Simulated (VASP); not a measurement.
# GeF2 (R-3m) in VASP: notebook

GeF2 is run at these levels: PBE, r2SCAN; tasks: single point.

Everything below comes from runs of VASP 6.6.1. Logs are shortened: lines on timing, memory, paths and dates and some standing lists are left out, and cuts for length are marked.

## 1. The cell of the first run

The typed cell holds 3 atoms: a = 3.798 Å, b = 3.798 Å, c = 3.798 Å, α = 59.95°, β = 59.95°, γ = 59.95°.

## 2. Single point, PBE (12.90 Å³/atom)

The input, INCAR:

```
SYSTEM = GeF2
  ALGO = Normal
  EDIFF = 1E-6
  ENCUT = 600
  GGA = PE
  GGA_COMPAT = .FALSE.
  ISIF = 2
  ISMEAR = 0
  LASPH = .TRUE.
  LCHARG = .FALSE.
  LREAL = .FALSE.
  LWAVE = .FALSE.
  NBANDS = 21
  NELM = 120
  PREC = Accurate
  SIGMA = 0.02
```

The input, KPOINTS:

```
k-points
0
G
  6 6 6
  0 0 0
```

The input, POSCAR:

```
GeF2
1.0
    1.8976682046      1.0956192487      3.1021790740
   -1.8976682046      1.0956192487      3.1021790740
    0.0000000000     -2.1912384975      3.1021790740
Ge F
1 2
Direct
    0.5000000000      0.5000000000      0.5000000000
    0.2500346289      0.2500346289      0.2500346289
    0.7499653711      0.7499653711      0.7499653711
```

Potentials or basis: VASP PAW PBE potentials, release 64 (Ge_d, F).

Run with:

```console
$ cat potpaw_PBE.64/Ge_d/POTCAR potpaw_PBE.64/F/POTCAR > POTCAR
$ mpirun -np 1 vasp_std > vasp.out
```

OUTCAR:

```text
SYSTEM = GeF2
   EDIFF = 1E-6
   ENCUT = 600
   GGA = PE
   ISIF = 2
   ISMEAR = 0
   LASPH = .TRUE.
   LREAL = .FALSE.
   NELM = 120
   PREC = Accurate

 ion  position               nearest neighbor table
   1  0.500  0.500  0.500-   2 2.32   3 2.32   2 2.32   2 2.32   3 2.32   3 2.32   3 2.33   2 2.33

   2  0.250  0.250  0.250-   1 2.32   1 2.32   1 2.32   1 2.33
   3  0.750  0.750  0.750-   1 2.32   1 2.32   1 2.32   1 2.33

  LATTYP: Found a trigonal (rhomboedric) cell.
 ALAT       =     3.7980312216
 COS(alpha) =     0.5007092771

  Lattice vectors:

 A1 = (   1.8976682046,   1.0956192487,   3.1021790740)
 A2 = (  -1.8976682046,   1.0956192487,   3.1021790740)
 A3 = (   0.0000000000,  -2.1912384975,   3.1021790740)

Analysis of symmetry for initial positions (statically):
=====================================================================
 Subroutine PRICEL returns:
 Original cell was already a primitive cell.

 Routine SETGRP: Setting up the symmetry group for a
 trigonal (rhombohedral) supercell.

 Subroutine GETGRP returns: Found 12 space group operations
 (whereof 12 operations were pure point group operations)
 out of a pool of 12 trial point group operations.

The static configuration has the point symmetry D_3d.

Analysis of symmetry for dynamics (positions and initial velocities):
=====================================================================
 Subroutine PRICEL returns:
 Original cell was already a primitive cell.

 Routine SETGRP: Setting up the symmetry group for a
 trigonal (rhombohedral) supercell.

 Subroutine GETGRP returns: Found 12 space group operations
 (whereof 12 operations were pure point group operations)
 out of a pool of 12 trial point group operations.

The dynamic configuration has the point symmetry D_3d.

 Subroutine INISYM returns: Found 12 space group operations
 (whereof 12 operations are pure point group operations),
 and found     1 'primitive' translations

----------------------------------------------------------------------------------------

                                     Primitive cell

  volume of cell :      38.6988

  direct lattice vectors                    reciprocal lattice vectors
     1.897668205  1.095619249  3.102179074     0.263481255  0.152120973  0.107451351
    -1.897668205  1.095619249  3.102179074    -0.263481255  0.152120973  0.107451351
     0.000000000 -2.191238498  3.102179074     0.000000000 -0.304241947  0.107451351

  length of vectors
     3.798031222  3.798031222  3.798031222     0.322659194  0.322659194  0.322659194

  position of ions in fractional coordinates (direct lattice)
     0.500000000  0.500000000  0.500000000
     0.250034629  0.250034629  0.250034629
     0.749965371  0.749965371  0.749965371

  ion indices of the primitive-cell ions
   primitive index   ion index
                 1           1
                 2           2
                 3           3

----------------------------------------------------------------------------------------

 KPOINTS: k-points

Automatic generation of k-mesh.
 Grid dimensions read from file:
 generate k-points for:    6    6    6

 Generating k-lattice:

  Cartesian coordinates                     Fractional coordinates (reciprocal lattice)
     0.043913542  0.025353496  0.017908559     0.166666667  0.000000000  0.000000000
    -0.043913542  0.025353496  0.017908559     0.000000000  0.166666667  0.000000000
     0.000000000 -0.050706991  0.017908559     0.000000000  0.000000000  0.166666667

  Length of vectors
     0.053776532  0.053776532  0.053776532

  Shift w.r.t. Gamma in fractional coordinates (k-lattice)
     0.000000000  0.000000000  0.000000000

 Subroutine IBZKPT returns following result:
 ===========================================

 Found     32 irreducible k-points:

 Following reciprocal coordinates:
            Coordinates               Weight
  0.000000  0.000000  0.000000      1.000000
  0.166667  0.000000  0.000000      6.000000
  0.333333  0.000000 -0.000000      6.000000
  0.500000  0.000000  0.000000      3.000000
  0.166667  0.166667  0.000000      6.000000
  0.333333  0.166667 -0.000000     12.000000
[... 16 lines left out ...]
  0.500000  0.500000  0.166667      6.000000
 -0.333333  0.500000  0.166667     12.000000
 [... further k-points ...]
   k-points           NKPTS =     32   k-points in BZ     NKDIM =     32   number of bands    NBANDS=     21
   number of dos      NEDOS =    301   number of ions     NIONS =      3
   total plane-waves  NPLWV =  27000
   dimension x,y,z NGX =    30 NGY =   30 NGZ =   30
   dimension x,y,z NGXF=    60 NGYF=   60 NGZF=   60
   ions per type =               1   2
   NGX,Y,Z   is equivalent  to a cutoff of  13.13, 13.13, 13.13 a.u.
   NGXF,Y,Z  is equivalent  to a cutoff of  26.26, 26.26, 26.26 a.u.
 SYSTEM =  GeF2
   PREC   = accura    normal or accurate (medium, high low for compatibility)
   ISTART =      0    job   : 0-new  1-cont  2-samecut
   ICHARG =      2    charge: 1-file 2-atom 10-const
   ISPIN  =      1    spin polarized calculation?
   LNONCOLLINEAR =      F non collinear calculations
   LSORBIT =      F    spin-orbit coupling
   LASPH  =      T    aspherical Exc in radial PAW
   ENCUT  =  600.0 eV  44.10 Ry    6.64 a.u.   7.59  7.59  7.59*2*pi/ulx,y,z
   NELM   =    120;   NELMIN=  2; NELMDL= -5     # of ELM steps
   EDIFF  = 0.1E-05   stopping-criterion for ELM
   LREAL  =      F    real-space projection
   EDIFFG = 0.1E-04   stopping-criterion for IOM
   NSW    =      0    number of steps for IOM
   IBRION =     -1    ionic relax: 0-MD 1-quasi-New 2-CG
   NFREE  =      0    steps in history (QN), initial steepest desc. (CG)
   ISIF   =      2    stress and relaxation
   ISYM   =      2    0-nonsym 1-usesym 2-fastsym
   POTIM  = 0.5000    time-step for ionic-motion
   TEBEG  =    0.0;   TEEND  =   0.0 temperature during run
   PSTRESS=    0.0 pullay stress
   NELECT =      28.0000    total number of electrons
   NUPDOWN=      -1.0000    fix difference up-down
   EMIN   =  10.00;   EMAX   =-10.00  energy-range for DOS
   EFERMI =   0.00;   METHOD = LEGACY
   ISMEAR =     0;   SIGMA  =   0.02  broadening in eV -4-tet -1-fermi 0-gaus
   EFERMI_NEDOS =   21; number of points for ismear=-14 and -15
   IALGO  =     38    algorithm
   IMIX   =      4    mixing-type and parameters
     AMIX     =   0.40;   BMIX     =  1.00
     AMIX_MAG =   1.60;   BMIX_MAG =  1.00
  volume/ion in A,a.u.               =      12.90        87.05
  Fermi-wavevector in a.u.,A,eV,Ry     =   1.469698  2.777327 29.388758  2.160013
  Thomas-Fermi vector in A             =   2.585044
   LORBIT       =      0    0 simple, 1 ext, 2 COOP (PROOUT), +10 PAW based schemes
   GGA     = PE    functional components
   LHFCALC =     F    Hartree Fock is set to
   AEXX    =    0.0000 exact exchange contribution
   IVDW    =     0    specifies the selected vdW correction
   LEPSILON=     F    determine dielectric tensor
   LRPA    =     F    only Hartree local field effects (RPA)
 non-spin polarized calculation
 Gauss-broadening in eV      SIGMA  =   0.02
  energy-cutoff  :      600.00
  volume of cell :       38.70
 maximum number of plane-waves:      1308
   NGX = 15   NGY = 15   NGZ = 15

 number of electron      28.0000000 magnetization

 Free energy of the ion-electron system (eV)
  ---------------------------------------------------
  ext. energy  EPLUGINS =         0.00000000
  ---------------------------------------------------
  free energy    TOTEN  =       -13.79056101 eV

  energy without entropy =      -13.79056101  energy(sigma->0) =      -13.79056101

 E-fermi :   2.4810     XC(G=0): -10.2646

 val. band max:        2.3956901195   @ k =   0.5000   0.0000   0.0000
 cond. band min:       6.1858140115   @ k =   0.5000   0.5000  -0.0000
 fundamental gap:      3.7901238920
 Fermi energy:         2.4810286870

 k-point     1 :       0.0000    0.0000    0.0000
  band No.  band energies     occupation
      1     -20.9759      2.00000
      2     -20.9758      2.00000
      3     -20.9758      2.00000
      4     -20.9680      2.00000
      5     -20.9680      2.00000
      6     -20.4139      2.00000
[... 13 lines left out ...]
     20      17.0092      0.00000
     21      21.2129      0.00000

 k-point     2 :       0.1667    0.0000    0.0000
  band No.  band energies     occupation
      1     -21.0071      2.00000
      2     -20.9742      2.00000
      3     -20.9742      2.00000
      4     -20.9677      2.00000
      5     -20.9677      2.00000
      6     -20.3096      2.00000
[... 13 lines left out ...]
     20      16.7492      0.00000
     21      20.6483      0.00000

 k-point     3 :       0.3333    0.0000   -0.0000
  band No.  band energies     occupation
      1     -21.0789      2.00000
      2     -20.9735      2.00000
      3     -20.9735      2.00000
      4     -20.9645      2.00000
      5     -20.9644      2.00000
      6     -20.0155      2.00000
[... 13 lines left out ...]
     20      16.4342      0.00000
     21      18.8348      0.00000

 k-point     4 :       0.5000    0.0000    0.0000
  band No.  band energies     occupation
      1     -21.1162      2.00000
      2     -20.9739      2.00000
      3     -20.9739      2.00000
      4     -20.9622      2.00000
      5     -20.9621      2.00000
      6     -19.7122      2.00000
[... 13 lines left out ...]
     20      16.3421      0.00000
     21      17.8390      0.00000

 k-point     5 :       0.1667    0.1667    0.0000
  band No.  band energies     occupation
      1     -21.0160      2.00000
      2     -20.9721      2.00000
      3     -20.9721      2.00000
      4     -20.9693      2.00000
      5     -20.9669      2.00000
      6     -20.2869      2.00000
[... 13 lines left out ...]
     20      17.5529      0.00000
     21      20.1406      0.00000

 k-point     6 :       0.3333    0.1667   -0.0000
  band No.  band energies     occupation
      1     -21.0614      2.00000
      2     -20.9826      2.00000
      3     -20.9704      2.00000
      4     -20.9698      2.00000
      5     -20.9642      2.00000
      6     -20.0748      2.00000
[... 13 lines left out ...]
     20      18.1612      0.00000
     21      19.3566      0.00000

 k-point     7 :       0.5000    0.1667   -0.0000
  band No.  band energies     occupation
      1     -21.0985      2.00000
      2     -20.9987      2.00000
      3     -20.9710      2.00000
      4     -20.9690      2.00000
      5     -20.9621      2.00000
      6     -19.7474      2.00000
[... 13 lines left out ...]
     20      18.5887      0.00000
     21      18.9616      0.00000
[... 291 lines left out ...]
      1     -21.0804      2.00000
      2     -21.0125      2.00000
      3     -20.9705      2.00000
      4     -20.9659      2.00000
      5     -20.9650      2.00000
      6     -19.8599      2.00000
[... 13 lines left out ...]
     20      19.0200      0.00000
     21      19.6713      0.00000

 k-point    21 :      -0.3333    0.3333    0.1667
  band No.  band energies     occupation
      1     -21.0786      2.00000
      2     -21.0433      2.00000
      3     -20.9702      2.00000
      4     -20.9671      2.00000
      5     -20.9623      2.00000
      6     -19.5983      2.00000
[... 13 lines left out ...]
     20      19.4397      0.00000
     21      19.6769      0.00000

 k-point    22 :      -0.1667    0.3333    0.1667
  band No.  band energies     occupation
      1     -21.0807      2.00000
      2     -21.0123      2.00000
      3     -20.9705      2.00000
      4     -20.9659      2.00000
      5     -20.9650      2.00000
      6     -19.8599      2.00000
[... 13 lines left out ...]
     20      19.0218      0.00000
     21      19.6705      0.00000

 k-point    23 :       0.5000    0.5000    0.1667
  band No.  band energies     occupation
      1     -21.1144      2.00000
      2     -20.9901      2.00000
      3     -20.9722      2.00000
      4     -20.9653      2.00000
      5     -20.9617      2.00000
      6     -19.8291      2.00000
[... 13 lines left out ...]
     20      18.8393      0.00000
     21      21.5301      0.00000

 k-point    24 :      -0.3333    0.5000    0.1667
  band No.  band energies     occupation
      1     -21.1058      2.00000
      2     -21.0192      2.00000
      3     -20.9718      2.00000
      4     -20.9651      2.00000
      5     -20.9606      2.00000
      6     -19.7140      2.00000
[... 13 lines left out ...]
     20      18.3214      0.00000
     21      20.7410      0.00000

 [... further k-points ...]

------------------------ aborting loop because EDIFF is reached ----------------------------------------

  FORCE on cell =-STRESS in cart. coord.  units (eV):
  Direction    XX          YY          ZZ          XY          YZ          ZX
  --------------------------------------------------------------------------------------
  -------------------------------------------------------------------------------------
  Total        2.2861092      2.2861092      2.2728975      0.0000000     -0.0000000      0.0000000
  in kB       94.6475762     94.6475762     94.1005974      0.0000000     -0.0000000      0.0000000
  external PRESSURE =      94.4652499 kB  Pullay stress =       0.0000000 kB

 VOLUME and BASIS-vectors are now :
 -----------------------------------------------------------------------------
  energy-cutoff  :      600.00
  volume of cell :       38.70
      direct lattice vectors                 reciprocal lattice vectors
     1.897668205  1.095619249  3.102179074     0.263481255  0.152120973  0.107451351
    -1.897668205  1.095619249  3.102179074    -0.263481255  0.152120973  0.107451351
     0.000000000 -2.191238498  3.102179074     0.000000000 -0.304241947  0.107451351

 POSITION                                       TOTAL-FORCE (eV/Angst)
 -----------------------------------------------------------------------------------
      0.00000     -0.00000      4.65327         0.000000      0.000000      0.000000
      0.00000     -0.00000      2.32696         0.000000     -0.000000      0.001557
      0.00000     -0.00000      6.97958         0.000000      0.000000     -0.001557
 -----------------------------------------------------------------------------------
    total drift:                               -0.000000     -0.000000      0.000000

  FREE ENERGIE OF THE ION-ELECTRON SYSTEM (eV)
  ---------------------------------------------------
  free  energy   TOTEN  =       -13.7905610113 eV

  energy  without entropy=      -13.7905610113  energy(sigma->0) =      -13.79056101
```

Run time: 36 s. Hardware: 1 thread of Intel Xeon (Emerald Rapids), shared host; peak memory 0.18 GiB.

What came out:

- Free energy: -13.7906 eV
- Pressure: 9.4 GPa
- Band gap on the k mesh: 3.79 eV (least direct gap 4.12 eV)

Caveat: the cell stands under pressure. A k mesh can miss the band edges.

## 3. Single point, r2SCAN

This run uses another cell than the first one, of 14.18 Å³/atom.

The input, POSCAR:

```
GeF2
1.0
    1.9582726132      1.1306092204      3.2012510445
   -1.9582726132      1.1306092204      3.2012510445
    0.0000000000     -2.2612184408      3.2012510445
Ge F
1 2
Direct
    0.5000000000      0.5000000000      0.5000000000
    0.2500346289      0.2500346289      0.2500346289
    0.7499653711      0.7499653711      0.7499653711
```

The input, INCAR.step1:

```
SYSTEM = GeF2
ALGO = Normal
EDIFF = 1E-5
ENCUT = 660
GGA = PE
GGA_COMPAT = .False.
ISMEAR = 0
LASPH = .True.
LCHARG = .False.
LREAL = .False.
LWAVE = .True.
NBANDS = 21
NELM = 120
PREC = Accurate
SIGMA = 0.02
```

The input, INCAR.step2:

```
SYSTEM = GeF2
ALGO = Normal
EDIFF = 1E-6
ENCUT = 660
GGA_COMPAT = .False.
ISIF = 2
ISMEAR = 0
ISTART = 1
LASPH = .True.
LCHARG = .True.
LELF = .True.
LMIXTAU = .True.
LREAL = .False.
LVHAR = .True.
LWAVE = .False.
METAGGA = R2SCAN
NBANDS = 21
NELM = 120
PREC = Accurate
SIGMA = 0.02
```

The input, KPOINTS:

```
k-points
0
Gamma
  6 6 6
  0 0 0
```

Potentials or basis: VASP PAW PBE potentials, release 64 (Ge_d, F).

Run with:

```console
$ cat potpaw_PBE.64/Ge_d/POTCAR potpaw_PBE.64/F/POTCAR > POTCAR
$ cp INCAR.step1 INCAR
$ mpirun -np 1 vasp_std > vasp.out
$ cp INCAR.step2 INCAR
$ mpirun -np 1 vasp_std > vasp.out
```

It took 2.5 min on 1 thread of Intel Xeon (Emerald Rapids), shared host; peak memory 0.23 GiB.

The run converged. Its results:

* Free energy: -25.8255 eV
* Pressure: -3.5 GPa
* Band gap on the k mesh: 4.23 eV (least direct gap 4.51 eV)

Levels at points of the mesh, in eV from the valence-band top:
```
           k point  band 11  band 12  band 13  band 14  band 15  band 16  band 17  band 18
(0.00, 0.00, 0.00)    -3.56    -2.57    -2.57    -2.56     5.90     5.91     5.91    11.42
(0.50, 0.00, 0.00)    -3.49    -3.06    -3.06     0.00     5.24     6.95     6.96    13.72
(0.50, 0.50, 0.00)    -2.13    -2.13    -1.94    -0.28     4.23     7.56     7.56     9.39
(0.50, 0.50, 0.50)    -3.49    -3.06    -3.06     0.00     5.23     6.95     6.95    13.73
```

Caveat: the cell stands under tension; the PAW data sets were made with another functional, which shifts forces and pressure a little. A k mesh can miss the band edges.

## 4. Single point, PBE

This run uses another cell than the first one, of 14.18 Å³/atom.

The input, INCAR:

```
SYSTEM = GeF2
ALGO = Normal ; EDIFF = 1E-6
ENCUT = 600 ; GGA = PE
GGA_COMPAT = .FALSE. ; ISIF = 2
ISMEAR = 0 ; LASPH = .TRUE.
LCHARG = .FALSE. ; LREAL = .FALSE.
LWAVE = .FALSE. ; NBANDS = 21
NELM = 120 ; PREC = Accurate
SIGMA = 0.02
```

The input, KPOINTS:

```
k-points
0
G
  6 6 6
  0 0 0
```

POSCAR is that of step 3.

Run with:

```console
$ cat potpaw_PBE.64/Ge_d/POTCAR potpaw_PBE.64/F/POTCAR > POTCAR
$ mpirun -np 1 vasp_std > vasp.out
```

Wall time 21 s (1 thread of Intel Xeon 8481C, shared host); peak memory 0.19 GiB.

Results (log left out):

```yaml
Free_energy: -13.9006 eV
Pressure: -0.2 GPa
Band_gap_on_the_k_mesh: 3.80 eV (least direct gap 4.12 eV)
```

Levels at points of the mesh, in eV from the valence-band top:
| k point | band 10 | band 11 | band 12 | band 13 | band 14 | band 15 | band 16 | band 17 | band 18 | band 19 |
| --- | --- | --- | --- | --- | --- | --- | --- | --- | --- | --- |
| (0.00, 0.00, 0.00) | -3.38 | -3.38 | -2.39 | -2.39 | -2.38 | 5.50 | 5.51 | 5.51 | 11.26 | 14.62 |
| (0.50, 0.00, 0.00) | -3.32 | -3.32 | -2.87 | -2.87 | 0.00 | 4.90 | 6.52 | 6.52 | 13.59 | 13.87 |
| (0.50, 0.50, 0.00) | -4.44 | -1.95 | -1.95 | -1.76 | -0.32 | 3.80 | 7.11 | 7.12 | 9.18 | 14.43 |
| (0.50, 0.50, 0.50) | -3.32 | -3.32 | -2.87 | -2.87 | 0.00 | 4.89 | 6.52 | 6.52 | 13.59 | 13.89 |

A k mesh can miss the band edges.

## 5. The runs side by side

```csv
level,cell,cutoff (eV),gap on the mesh (eV),pressure (GPa)
PBE,"a = 3.798 Å, angles 60.0°, 3 atoms",600,3.79,9.4
r2SCAN,"a = 3.919 Å, angles 60.0°, 3 atoms",660,4.23,-3.5
PBE,"a = 3.919 Å, angles 60.0°, 3 atoms",600,3.80,-0.2
```

Alike in all rows: task single point; potentials or basis VASP PAW PBE potentials, release 64 (Ge_d, F); no spin polarisation; k mesh 6 × 6 × 6; smearing gaussian 0.02 eV.

Caveats: the cell stands under pressure (at least some runs); the cell stands under tension (at least some runs); the PAW data sets were made with another functional, which shifts forces and pressure a little (at least some runs).

Absolute energies hang on the potentials; compare differences alone.
